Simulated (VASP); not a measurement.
# How plane-wave cutoff and number of MPI ranks change a VASP run on Sb2Pt (Geversite), part 2 of 3

Aim: find what the plane-wave cutoff and number of MPI ranks change for Sb2Pt (Geversite), and what they cost. The series runs use PBE. The start is a cell from a database of measured crystal structures.

VASP 6.6.1; PBE; plane waves and PAW (Sb, Pt).

Still holding for the runs below: The k-mesh is coarse for a metal.

So far. Step 4 (Plane-wave cutoff: ENCUT = 210): Against the run before the energy moves by -44.28 meV an atom and the pressure by +19.69 GPa, after 13 cycles in 6.6 s.

### Step 5. Plane-wave cutoff: ENCUT = 230

Input file INCAR:

```
SYSTEM = Sb2Pt
PREC = Accurate
ENCUT = 230
EDIFF = 1E-06
NELM = 100
ISMEAR = -1
SIGMA = 0.05
LREAL = .FALSE.
ALGO = Normal
GGA = PE
NBANDS = 52
LASPH = .TRUE.
LORBIT = 11
LWAVE = .FALSE.
LCHARG = .FALSE.
KPAR = 2
NCORE = 4
ISIF = 2
```

Input file POSCAR:

```
Sb2Pt
1.0
    6.4423000000      0.0000000000      0.0000000000
    0.0000000000      6.4423000000      0.0000000000
    0.0000000000      0.0000000000      6.4423000000
Sb Pt
8 4
Direct
    0.3753000000      0.3753000000      0.3753000000
    0.1247000000      0.6247000000      0.8753000000
    0.8753000000      0.1247000000      0.6247000000
    0.6247000000      0.8753000000      0.1247000000
    0.6247000000      0.6247000000      0.6247000000
    0.8753000000      0.3753000000      0.1247000000
    0.1247000000      0.8753000000      0.3753000000
    0.3753000000      0.1247000000      0.8753000000
    0.0000000000      0.0000000000      0.0000000000
    0.5000000000      0.0000000000      0.5000000000
    0.5000000000      0.5000000000      0.0000000000
    0.0000000000      0.5000000000      0.5000000000
```

Input file KPOINTS:

```
Automatic mesh
0
Gamma
3 3 3
0 0 0
```

Potentials, in the order of the species: Sb and Pt (PBE family, release 64).

Launch:

```
mpirun -np 8 vasp_std
```

Output:

```text
[... set-up lines as in an earlier step ...]
 entering main loop
       N       E                     dE             d eps       ncg     rms          rms(c)
DAV:   1     0.271081303592E+03    0.27108E+03   -0.18993E+04   424   0.664E+02
DAV:   2    -0.489988056981E+02   -0.32008E+03   -0.30540E+03   508   0.175E+02
DAV:   3    -0.645705625019E+02   -0.15572E+02   -0.15197E+02   488   0.417E+01
DAV:   4    -0.648253749288E+02   -0.25481E+00   -0.25278E+00   504   0.559E+00
[...]
DAV:  11    -0.627886007373E+02    0.21011E-04   -0.31227E-04   492   0.827E-02    0.517E-02
DAV:  12    -0.627885820309E+02    0.18706E-04   -0.53801E-05   468   0.404E-02    0.185E-02
DAV:  13    -0.627885822381E+02   -0.20720E-06   -0.48908E-06   412   0.694E-03
   1 F= -.62788582E+02 E0= -.62774387E+02  d E =-.283904E-01
```

The job ended after 6.8 s (8 MPI ranks of Intel Xeon Platinum 8375C at 2.90GHz (Ice Lake), shared host; peak memory 0.98 GiB).

Parts of OUTCAR (step 5):

```text
  Total        8.1935009      8.1935009      8.1935009     -0.0000000      0.0000000      0.0000000
  in kB       49.0972598     49.0972598     49.0972598     -0.0000000      0.0000000      0.0000000
  external PRESSURE =      49.0972598 kB  Pullay stress =       0.0000000 kB

 POSITION                                       TOTAL-FORCE (eV/Angst)
 -----------------------------------------------------------------------------------
      2.41780      2.41780      2.41780        -0.069892     -0.069892     -0.069892
      0.80335      4.02450      5.63895         0.069892      0.069892     -0.069892
      5.63895      0.80335      4.02450        -0.069892      0.069892      0.069892
      4.02450      5.63895      0.80335         0.069892     -0.069892      0.069892
      4.02450      4.02450      4.02450         0.069892      0.069892      0.069892
      5.63895      2.41780      0.80335        -0.069892     -0.069892      0.069892
      0.80335      5.63895      2.41780         0.069892     -0.069892     -0.069892
      2.41780      0.80335      5.63895        -0.069892      0.069892     -0.069892
      0.00000      0.00000      0.00000        -0.000000      0.000000      0.000000
      3.22115      0.00000      3.22115        -0.000000      0.000000      0.000000
      3.22115      3.22115      0.00000        -0.000000      0.000000      0.000000
      0.00000      3.22115      3.22115        -0.000000      0.000000      0.000000
 -----------------------------------------------------------------------------------
    total drift:                                0.000000     -0.000000     -0.000000

  FREE ENERGIE OF THE ION-ELECTRON SYSTEM (eV)
  ---------------------------------------------------
  free  energy   TOTEN  =       -62.7885822381 eV

  energy  without entropy=      -62.7601917926  energy(sigma->0) =      -62.77438702

[... 1 part as in an earlier step ...]

[... 2 further parts left out ...]
[key lines of the parts left out:]
E-fermi :   9.4445
```

Against the run before the energy moves by -4.75 meV an atom and the pressure by +2.58 GPa, after 13 cycles in 6.8 s.

### Step 6. Plane-wave cutoff: ENCUT = 260

Changes to INCAR since step 5:

```diff
@@ -2,3 +2,3 @@
 PREC = Accurate
-ENCUT = 230
+ENCUT = 260
 EDIFF = 1E-06
```

POSCAR is that of step 5.

KPOINTS is that of step 5.

Launch:

```
mpirun -np 8 vasp_std
```

Output:

```text
[... set-up lines as in an earlier step ...]
 entering main loop
       N       E                     dE             d eps       ncg     rms          rms(c)
DAV:   1     0.306323772398E+03    0.30632E+03   -0.20375E+04   416   0.738E+02
DAV:   2    -0.457345682471E+02   -0.35206E+03   -0.33477E+03   508   0.188E+02
DAV:   3    -0.645093880570E+02   -0.18775E+02   -0.18341E+02   496   0.464E+01
DAV:   4    -0.648406708199E+02   -0.33128E+00   -0.32896E+00   480   0.651E+00
[...]
DAV:  11    -0.628510975329E+02    0.44838E-04   -0.35068E-04   484   0.889E-02    0.505E-02
DAV:  12    -0.628510796812E+02    0.17852E-04   -0.55917E-05   472   0.412E-02    0.164E-02
DAV:  13    -0.628510799031E+02   -0.22188E-06   -0.41747E-06   424   0.653E-03
   1 F= -.62851080E+02 E0= -.62836886E+02  d E =-.283880E-01
```

Elapsed: 7.8 s, on 8 MPI ranks; peak memory 1.1 GiB.

From OUTCAR (step 6):

```text
  Total        9.7402936      9.7402936      9.7402936     -0.0000000      0.0000000      0.0000000
  in kB       58.3659819     58.3659819     58.3659819     -0.0000000      0.0000000      0.0000000
  external PRESSURE =      58.3659819 kB  Pullay stress =       0.0000000 kB

 POSITION                                       TOTAL-FORCE (eV/Angst)
 -----------------------------------------------------------------------------------
      2.41780      2.41780      2.41780        -0.069949     -0.069949     -0.069949
      0.80335      4.02450      5.63895         0.069949      0.069949     -0.069949
      5.63895      0.80335      4.02450        -0.069949      0.069949      0.069949
      4.02450      5.63895      0.80335         0.069949     -0.069949      0.069949
      4.02450      4.02450      4.02450         0.069949      0.069949      0.069949
      5.63895      2.41780      0.80335        -0.069949     -0.069949      0.069949
      0.80335      5.63895      2.41780         0.069949     -0.069949     -0.069949
      2.41780      0.80335      5.63895        -0.069949      0.069949     -0.069949
      0.00000      0.00000      0.00000        -0.000000      0.000000     -0.000000
      3.22115      0.00000      3.22115        -0.000000      0.000000     -0.000000
      3.22115      3.22115      0.00000        -0.000000      0.000000     -0.000000
      0.00000      3.22115      3.22115        -0.000000      0.000000     -0.000000
 -----------------------------------------------------------------------------------
    total drift:                                0.000000      0.000000      0.000000

  FREE ENERGIE OF THE ION-ELECTRON SYSTEM (eV)
  ---------------------------------------------------
  free  energy   TOTEN  =       -62.8510799031 eV

  energy  without entropy=      -62.8226918771  energy(sigma->0) =      -62.83688589

[... 1 part as in an earlier step ...]

[... 2 further parts left out ...]
[key lines of the parts left out:]
E-fermi :   9.4440
```

Against the run before the energy moves by -5.21 meV an atom and the pressure by +0.93 GPa, after 13 cycles in 7.8 s.

### Step 7. Plane-wave cutoff: ENCUT = 300

Changes to INCAR since step 6:

```diff
@@ -2,3 +2,3 @@
 PREC = Accurate
-ENCUT = 260
+ENCUT = 300
 EDIFF = 1E-06
```

POSCAR is that of step 6.

KPOINTS is that of step 6.

Launch:

```
mpirun -np 8 vasp_std
```

Output:

```text
[... set-up lines as in an earlier step ...]
 entering main loop
       N       E                     dE             d eps       ncg     rms          rms(c)
DAV:   1     0.345559258648E+03    0.34556E+03   -0.22194E+04   416   0.830E+02
DAV:   2    -0.409974091318E+02   -0.38656E+03   -0.36098E+03   484   0.199E+02
DAV:   3    -0.643537661210E+02   -0.23356E+02   -0.22725E+02   480   0.512E+01
DAV:   4    -0.648431768787E+02   -0.48941E+00   -0.48563E+00   496   0.790E+00
[...]
DAV:  11    -0.628360996550E+02    0.48344E-04   -0.34987E-04   484   0.893E-02    0.488E-02
DAV:  12    -0.628360824288E+02    0.17226E-04   -0.54299E-05   468   0.406E-02    0.155E-02
DAV:  13    -0.628360826203E+02   -0.19152E-06   -0.40353E-06   412   0.656E-03
   1 F= -.62836083E+02 E0= -.62821886E+02  d E =-.283940E-01
```

The job ended after 10 s (8 MPI ranks; peak memory 1.1 GiB).

From OUTCAR (step 7):

```text
  Total        9.4903796      9.4903796      9.4903796      0.0000000      0.0000000      0.0000000
  in kB       56.8684423     56.8684423     56.8684423      0.0000000      0.0000000      0.0000000
  external PRESSURE =      56.8684423 kB  Pullay stress =       0.0000000 kB

 POSITION                                       TOTAL-FORCE (eV/Angst)
 -----------------------------------------------------------------------------------
      2.41780      2.41780      2.41780        -0.069939     -0.069939     -0.069939
      0.80335      4.02450      5.63895         0.069939      0.069939     -0.069939
      5.63895      0.80335      4.02450        -0.069939      0.069939      0.069939
      4.02450      5.63895      0.80335         0.069939     -0.069939      0.069939
      4.02450      4.02450      4.02450         0.069939      0.069939      0.069939
      5.63895      2.41780      0.80335        -0.069939     -0.069939      0.069939
      0.80335      5.63895      2.41780         0.069939     -0.069939     -0.069939
      2.41780      0.80335      5.63895        -0.069939      0.069939     -0.069939
      0.00000      0.00000      0.00000        -0.000000      0.000000     -0.000000
      3.22115      0.00000      3.22115        -0.000000      0.000000     -0.000000
      3.22115      3.22115      0.00000        -0.000000      0.000000     -0.000000
      0.00000      3.22115      3.22115        -0.000000      0.000000     -0.000000
 -----------------------------------------------------------------------------------
    total drift:                                0.000000      0.000000      0.000000

  FREE ENERGIE OF THE ION-ELECTRON SYSTEM (eV)
  ---------------------------------------------------
  free  energy   TOTEN  =       -62.8360826203 eV

  energy  without entropy=      -62.8076886555  energy(sigma->0) =      -62.82188564

[... 1 part as in an earlier step ...]

[... 2 further parts left out ...]
[key lines of the parts left out:]
E-fermi :   9.4437
```

Against the run before the energy moves by +1.25 meV an atom and the pressure by -0.15 GPa, after 13 cycles in 10 s.

### Step 8. Plane-wave cutoff: ENCUT = 370

Changes to INCAR since step 7:

```diff
@@ -2,3 +2,3 @@
 PREC = Accurate
-ENCUT = 300
+ENCUT = 370
 EDIFF = 1E-06
```

POSCAR is that of step 7.

KPOINTS is that of step 7.

Launch:

```
mpirun -np 8 vasp_std
```

Output:

```text
[... set-up lines as in an earlier step ...]
 entering main loop
       N       E                     dE             d eps       ncg     rms          rms(c)
DAV:   1     0.406769931917E+03    0.40677E+03   -0.25246E+04   424   0.992E+02
DAV:   2    -0.382252132066E+02   -0.44500E+03   -0.42361E+03   496   0.214E+02
DAV:   3    -0.642683290543E+02   -0.26043E+02   -0.25280E+02   476   0.560E+01
DAV:   4    -0.648379969030E+02   -0.56967E+00   -0.56397E+00   496   0.859E+00
[...]
DAV:  11    -0.628099991150E+02    0.53156E-04   -0.34480E-04   504   0.889E-02    0.479E-02
DAV:  12    -0.628099828787E+02    0.16236E-04   -0.51035E-05   472   0.392E-02    0.160E-02
DAV:  13    -0.628099830380E+02   -0.15935E-06   -0.41675E-06   404   0.681E-03
   1 F= -.62809983E+02 E0= -.62795784E+02  d E =-.283981E-01
```

Elapsed: 12 s, on 8 MPI ranks; peak memory 1.2 GiB; 89 s of CPU time.

Parts of OUTCAR (step 8):

```text
  Total        9.6027033      9.6027033      9.6027033      0.0000000      0.0000000     -0.0000000
  in kB       57.5415104     57.5415104     57.5415104      0.0000000      0.0000000     -0.0000000
  external PRESSURE =      57.5415104 kB  Pullay stress =       0.0000000 kB

 POSITION                                       TOTAL-FORCE (eV/Angst)
 -----------------------------------------------------------------------------------
      2.41780      2.41780      2.41780        -0.070462     -0.070462     -0.070462
      0.80335      4.02450      5.63895         0.070462      0.070462     -0.070462
      5.63895      0.80335      4.02450        -0.070462      0.070462      0.070462
      4.02450      5.63895      0.80335         0.070462     -0.070462      0.070462
      4.02450      4.02450      4.02450         0.070462      0.070462      0.070462
      5.63895      2.41780      0.80335        -0.070462     -0.070462      0.070462
      0.80335      5.63895      2.41780         0.070462     -0.070462     -0.070462
      2.41780      0.80335      5.63895        -0.070462      0.070462     -0.070462
      0.00000      0.00000      0.00000         0.000000      0.000000      0.000000
      3.22115      0.00000      3.22115         0.000000      0.000000      0.000000
      3.22115      3.22115      0.00000         0.000000      0.000000      0.000000
      0.00000      3.22115      3.22115         0.000000      0.000000      0.000000
 -----------------------------------------------------------------------------------
    total drift:                               -0.000000     -0.000000     -0.000000

  FREE ENERGIE OF THE ION-ELECTRON SYSTEM (eV)
  ---------------------------------------------------
  free  energy   TOTEN  =       -62.8099830380 eV

  energy  without entropy=      -62.7815848986  energy(sigma->0) =      -62.79578397

[... 1 part as in an earlier step ...]

[... 2 further parts left out ...]
[key lines of the parts left out:]
E-fermi :   9.4435
```

Against the run before the energy moves by +2.18 meV an atom and the pressure by +0.07 GPa, after 13 cycles in 12 s.

### Step 9. Plane-wave cutoff: ENCUT = 460

Changes to INCAR since step 8:

```diff
@@ -2,3 +2,3 @@
 PREC = Accurate
-ENCUT = 370
+ENCUT = 460
 EDIFF = 1E-06
```

POSCAR is that of step 8.

KPOINTS is that of step 8.

Launch:

```
mpirun -np 8 vasp_std
```

Output:

```text
[... set-up lines as in an earlier step ...]
 entering main loop
       N       E                     dE             d eps       ncg     rms          rms(c)
DAV:   1     0.475080425825E+03    0.47508E+03   -0.28828E+04   416   0.119E+03
DAV:   2    -0.338885045904E+02   -0.50897E+03   -0.48657E+03   500   0.233E+02
DAV:   3    -0.641655967647E+02   -0.30277E+02   -0.29434E+02   484   0.620E+01
DAV:   4    -0.648388131034E+02   -0.67322E+00   -0.66484E+00   480   0.960E+00
[...]
DAV:  11    -0.628112530499E+02    0.55119E-04   -0.35000E-04   496   0.904E-02    0.480E-02
DAV:  12    -0.628112367045E+02    0.16345E-04   -0.51658E-05   480   0.401E-02    0.164E-02
DAV:  13    -0.628112368937E+02   -0.18912E-06   -0.43196E-06   400   0.700E-03
   1 F= -.62811237E+02 E0= -.62797038E+02  d E =-.283986E-01
```

Run time: 16 s. Hardware: 8 MPI ranks; peak memory 1.5 GiB; 2 min of CPU time.

Parts of OUTCAR (step 9):

```text
  Total        9.7724588      9.7724588      9.7724588     -0.0000000     -0.0000000      0.0000000
  in kB       58.5587229     58.5587229     58.5587229     -0.0000000     -0.0000000      0.0000000
  external PRESSURE =      58.5587229 kB  Pullay stress =       0.0000000 kB

 POSITION                                       TOTAL-FORCE (eV/Angst)
 -----------------------------------------------------------------------------------
      2.41780      2.41780      2.41780        -0.070596     -0.070596     -0.070596
      0.80335      4.02450      5.63895         0.070596      0.070596     -0.070596
      5.63895      0.80335      4.02450        -0.070596      0.070596      0.070596
      4.02450      5.63895      0.80335         0.070596     -0.070596      0.070596
      4.02450      4.02450      4.02450         0.070596      0.070596      0.070596
      5.63895      2.41780      0.80335        -0.070596     -0.070596      0.070596
      0.80335      5.63895      2.41780         0.070596     -0.070596     -0.070596
      2.41780      0.80335      5.63895        -0.070596      0.070596     -0.070596
      0.00000      0.00000      0.00000         0.000000     -0.000000      0.000000
      3.22115      0.00000      3.22115         0.000000     -0.000000      0.000000
      3.22115      3.22115      0.00000         0.000000     -0.000000      0.000000
      0.00000      3.22115      3.22115         0.000000     -0.000000      0.000000
 -----------------------------------------------------------------------------------
    total drift:                               -0.000000      0.000000     -0.000000

  FREE ENERGIE OF THE ION-ELECTRON SYSTEM (eV)
  ---------------------------------------------------
  free  energy   TOTEN  =       -62.8112368937 eV

  energy  without entropy=      -62.7828383357  energy(sigma->0) =      -62.79703761

[... 1 part as in an earlier step ...]

[... 2 further parts left out ...]
[key lines of the parts left out:]
E-fermi :   9.4433
```

Against the run before the energy moves by -0.10 meV an atom and the pressure by +0.10 GPa, after 13 cycles in 16 s.

### Step 10. The plane-wave cutoff series as a table

This step: convergence of PBE results with the cutoff; plane waves and PAW (VASP 6.6.1).

Derived from the runs above.

Differences are taken from the run with ENCUT = 460. Results of the series, by row:

```
    setting     status  energy less the reference (meV/atom)  pressure (GPa)  largest force difference (meV/Å)  SCF cycles  wall time (s)
ENCUT = 140  converged                                 257.9          -65.71                             9.342          14            6.4
ENCUT = 170  converged                                 50.91          -17.36                             18.93          13            8.2
ENCUT = 210  converged                                 6.633           2.329                             0.286          13            6.6
ENCUT = 230  converged                                 1.888            4.91                             0.704          13            6.8
ENCUT = 260  converged                                -3.321           5.837                             0.647          13            7.8
ENCUT = 300  converged                                -2.071           5.687                             0.657          13           10.4
ENCUT = 370  converged                                0.1045           5.754                             0.134          13             12
ENCUT = 460  converged                                     0           5.856                                 0          13           15.6
```

(Continued in part 3 of 3.)

[Lines on the potential files, build, host, timing and source positions are cut from VASP's logs without a mark.]

[Logs are printed without paths, hosts, clocks, repeated set-up lines and the standing remarks that a program may print on its own settings, such as how far it seeks lower states.]

[Hosts, paths, dates, database ids (printed as entryN), source tags and the programs' standing remarks are cut or masked in the printed files.]

[A measured line is paired with the nearest computed mode of its activity, which favours agreement.]

[In band tables of VASP the shares of atoms and orbitals are scaled to a sum of 1 inside the atoms' spheres.]
